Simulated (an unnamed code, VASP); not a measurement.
# Cross-check of ZnGaAsSe between VASP and the unnamed code, part 3 of 3

One calculation is typed for both programs; each brings its own data sets. How far apart do they land? The cell is generated by rule, not measured, and may not be a known phase. The cell is taken from a series of runs on this material, whose earlier steps may have relaxed, scaled, displaced or heated it; both programs get it as it stands.

VASP 6.6.1 and the unnamed code.

So far: unnamed code: relaxation of cell and atoms, PBEsol, pair 1; VASP: relaxation of cell and atoms, PBEsol, pair 1; Side by side; the unnamed code: relaxation of cell and atoms, PBEsol, pair 2; VASP: relaxation of cell and atoms, PBEsol, pair 2; Differences.

## 8. VASP: relaxation of cell and atoms, PBEsol, pair 3

Level of this step: PBEsol; plane waves and PAW (As, Ga_d, Se, Zn); invented cell (VASP).

The relaxed volume is the usual yardstick between codes: in a stiff, nearly cubic crystal its relative difference is about their pressure difference at one cell divided by the bulk modulus.

The input, INCAR:

```
SYSTEM = ZnGaAsSe
PREC = Accurate
ENCUT = 500
EDIFF = 1E-07
NELM = 120
ISMEAR = 0
SIGMA = 0.01
LREAL = .FALSE.
ALGO = Normal
GGA = PS
NBANDS = 44
LORBIT = 11
LWAVE = .FALSE.
LCHARG = .FALSE.
ISIF = 3
IBRION = 2
NSW = 80
EDIFFG = -0.005
LASPH = .TRUE.
GGA_COMPAT = .FALSE.
NELMIN = 4
EFERMI = MIDGAP
KPAR = 2
```

The input, POSCAR:

```
ZnGaAsSe
1.0
    2.8261560000      2.8261560000      0.0000000000
   -2.8518680000      2.8518680000      0.0000000000
    0.0000000000      0.0000000000     11.2533330000
As Ga Se Zn
2 2 2 2
Direct
    0.5000000000      0.0000000000      0.1268535286
    0.0000001769      0.5000001753      0.3774526178
    0.0000000000      0.0000000000      0.0066231045
    0.5000000000      0.5000000000      0.2562120929
    0.5000000000      0.0000000000      0.6251500778
    0.0000001769      0.5000001753      0.8734879702
    0.0000000000      0.0000000000      0.4920946532
    0.5000000000      0.5000000000      0.7421258217
```

The input, KPOINTS:

```
Automatic mesh
0
Gamma
8 8 4
0 0 0
```

PAW data sets: As, Ga_d, Se and Zn (PBE family, release 64).

Run with:

```
$ mpirun -np 2 vasp_std
```

Numbers of over 12 decimals in the logs are rounded to 6 here.

Log:

```text
[... set-up lines as in an earlier step ...]
 entering main loop
       N       E                     dE             d eps       ncg     rms          rms(c)
DAV:   1     0.595354983418E+03    0.59535E+03   -0.32110E+04  6852   0.206E+03
DAV:   2     0.626313097986E+02   -0.53272E+03   -0.51755E+03  6880   0.521E+02
DAV:   3    -0.271749348354E+02   -0.89806E+02   -0.87550E+02  7500   0.172E+02
DAV:   4    -0.324345682615E+02   -0.52596E+01   -0.52295E+01  8032   0.412E+01
[...]
DAV:  14    -0.312944421150E+02   -0.10062E-05   -0.24423E-05  7684   0.518E-02    0.633E-03
DAV:  15    -0.312944429708E+02   -0.85575E-06   -0.44280E-06  7600   0.112E-02    0.242E-03
DAV:  16    -0.312944428749E+02    0.95912E-07   -0.36824E-07  6664   0.436E-03
   1 F= -.31294443E+02 E0= -.31294443E+02  d E =-.312944E+02
[... from here on, the cycles between the ionic steps are left out ...]
   2 F= -.31294773E+02 E0= -.31294773E+02  d E =-.330404E-03
   3 F= -.31294808E+02 E0= -.31294808E+02  d E =-.364920E-03
   4 F= -.31294808E+02 E0= -.31294808E+02  d E =-.364895E-03
   5 F= -.31294814E+02 E0= -.31294814E+02  d E =-.634956E-05
   6 F= -.31294820E+02 E0= -.31294820E+02  d E =-.119849E-04
   7 F= -.31294824E+02 E0= -.31294824E+02  d E =-.448608E-05
 trial-energy change:   -0.000004  1 .order   -0.000005   -0.000007   -0.000002
 step:   2.1867(harm=  2.1867)  dis= 0.00053  next Energy=   -31.294825 (dE=-0.529E-05)
 reached required accuracy - stopping structural energy minimisation
```

Parts of OUTCAR (step 8):

```text
  Total       -0.0017437     -0.0017437      0.0029605     -0.0042011      0.0000000      0.0000000
  in kB       -0.0153525     -0.0153525      0.0260660     -0.0369883      0.0000000      0.0000000
  external PRESSURE =      -0.0015464 kB  Pullay stress =       0.0000000 kB

 POSITION                                       TOTAL-FORCE (eV/Angst)
 -----------------------------------------------------------------------------------
      1.41462      1.41462      1.42884        -0.000000     -0.000000      0.001101
     -1.42745      1.42745      4.25038         0.000000      0.000000     -0.000988
      0.00000      0.00000      0.07532        -0.000000     -0.000000      0.000872
     -0.01283      2.84207      2.88536        -0.000000     -0.000000     -0.001358
      1.41462      1.41462      7.04238        -0.000000     -0.000000     -0.001342
     -1.42745      1.42745      9.84138        -0.000000     -0.000000     -0.000070
      0.00000      0.00000      5.54236         0.000000      0.000000     -0.001079
     -0.01283      2.84207      8.36008         0.000000      0.000000      0.002864
 -----------------------------------------------------------------------------------
    total drift:                               -0.000004     -0.000454      0.003241

  FREE ENERGIE OF THE ION-ELECTRON SYSTEM (eV)
  ---------------------------------------------------
  free  energy   TOTEN  =       -31.2948242404 eV

  energy  without entropy=      -31.2948242404  energy(sigma->0) =      -31.29482424

[... 2 parts as in an earlier step ...]

[... 2 further parts left out ...]
[key lines of the parts left out:]
E-fermi :   3.1882
```

## 9. The unnamed code: relaxation of cell and atoms, PBEsol, pair 3

The same cell, functional, mesh and smearing now go to the unnamed code, which takes its cutoff from its data sets.

The cell is taken from a series of runs on this material, whose earlier steps may have relaxed, scaled, displaced or heated it; both programs get it as it stands.

The input, input.yaml:

```yaml
crystal:
  lattice:
    - [2.8261563231, 2.8261563231, 0.0]
    - [-2.8518683874, 2.8518683874, 0.0]
    - [0.0, 0.0, 11.2533328183]
  atoms:
    - { symbol: As, position: [0.5, 0.0, 0.1268535184] }
    - { symbol: As, position: [1.0, 0.5, 0.3774526038] }
    - { symbol: Ga, position: [0.0, 0.0, 0.0066231205] }
    - { symbol: Ga, position: [0.5, 0.5, 0.2562121021] }
    - { symbol: Se, position: [0.5, 0.0, 0.6251500744] }
    - { symbol: Se, position: [1.0, 0.5, 0.8734880201] }
    - { symbol: Zn, position: [0.0, 0.0, 0.4920946859] }
    - { symbol: Zn, position: [0.5, 0.5, 0.7421258746] }
kpoints:
  mp_grid: { grid: [8, 8, 4] }
hamiltonian:
  xc: pbesol
scf:
  occupations: { method: gaussian, width: 0.01 }
output:
  forces: true
  stress: true
  eigenvalues: true
  write_density: true
  write_potential: true
  elf: true
  volumetric_format: npy
relax:
  adjacent_minimum: "off"
  f_tol: 0.001
  max_steps: 60
  cell: { stress_tol: 0.01 }
```

Run with:

```
$ dft run input.yaml --threads 4 --pin off --max-ram 14336MiB --backend cpu --events-out ev --progress --plain --runs-dir out
```

Log:

```text
[...]
Crystal: 8 atoms, lattice volume = 181.400 Å³
Basis set: ecut = 420 eV, 3553 PW (Γ), exchange–correlation on 54×54×160 points (8 copies of the dense FFT grid, shifted against one another)
Bands: 68, of which v1, the nominal top of the filled ones, is band 56 counted from 1 (55 counted from 0)
Symmetry: 4 space group operations
[...]
k-points: 75 of 256 (time reversal used)
[...]
- [-2.851858, 2.851858, 0.0]
    - [0.0, 0.0, 11.253224]
  atoms:
    - { symbol: As, position: [0.5, 0.0, 0.126860] }
    - { symbol: As, position: [1.0, 0.500000, 0.377453] }
    - { symbol: Ga, position: [0, 0, 0.0066262] }
    - { symbol: Ga, position: [0.5, 0.500000, 0.256212] }
    - { symbol: Se, position: [0.5, 0.0, 0.625161] }
    - { symbol: Se, position: [1.0, 0.500000, 0.873505] }
    - { symbol: Zn, position: [0, 0, 0.492080] }
    - { symbol: Zn, position: [0.5, 0.500000, 0.742104] }
[key lines of the parts left out:]
SCF converged after 6 iterations
Free energy (F): -34526.192628 eV
Fermi energy:    7.923731 eV
P = ⅓ Tr σ = 0.0002 GPa (0.002 kbar)
```

Wall time 2 min (4 threads of Arm Neoverse V1, shared host); peak memory 1.1 GiB.

## 10. Comparison

What differs besides the data sets and the points named for the pairs above, as far as they apply: the data sets hold 112 valence electrons in the unnamed code (on its default PAW (the set named soft_2) files) and 72 in VASP. Total energies have different zeros and are not compared.

The two programs side by side:

| quantity | unnamed code | VASP | difference |
| --- | --- | --- | --- |
| volume (Å³) | 181.40 | 181.97 | -0.32 % |
| edge a after relaxation, in the typed setting (Å) | 3.997 | 4.001 | -0.11 % |
| edge b after relaxation, in the typed setting (Å) | 4.033 | 4.037 | -0.11 % |
| edge c after relaxation, in the typed setting (Å) | 11.253 | 11.265 | -0.10 % |

## 11. Outcome

```
difference in volume (relaxation of cell and atoms, PBEsol, pair 1) : -0.30 %
difference in volume (relaxation of cell and atoms, PBEsol, pair 2) : -0.31 %
difference in volume (relaxation of cell and atoms, PBEsol, pair 3) : -0.32 %
```

**Reading.** The difference in volume is -0.32 % (relaxation of cell and atoms, PBEsol, pair 3), within the 1.2 % picked in this series as the mark of a large difference, as far as the stopping tolerances let one tell. The data sets hold unlike numbers of valence electrons (112 in the unnamed code and 72 in VASP), so part of the differences may come from the potentials. Such differences can come from data sets, numerical settings and the points named under the comparisons, not from the functional's error against experiment.

[Lines on the potential files, build, host, timing and source positions are cut from VASP's logs without a mark.]

[Logs are printed without paths, hosts, clocks, repeated set-up lines and the standing remarks that a program may print on its own settings, such as how far it seeks lower states.]

[Hosts, paths, dates, database ids (printed as entryN), source tags and the programs' standing remarks are cut or masked in the printed files.]

[VASP runs that did not converge can be left out without a line of their own.]
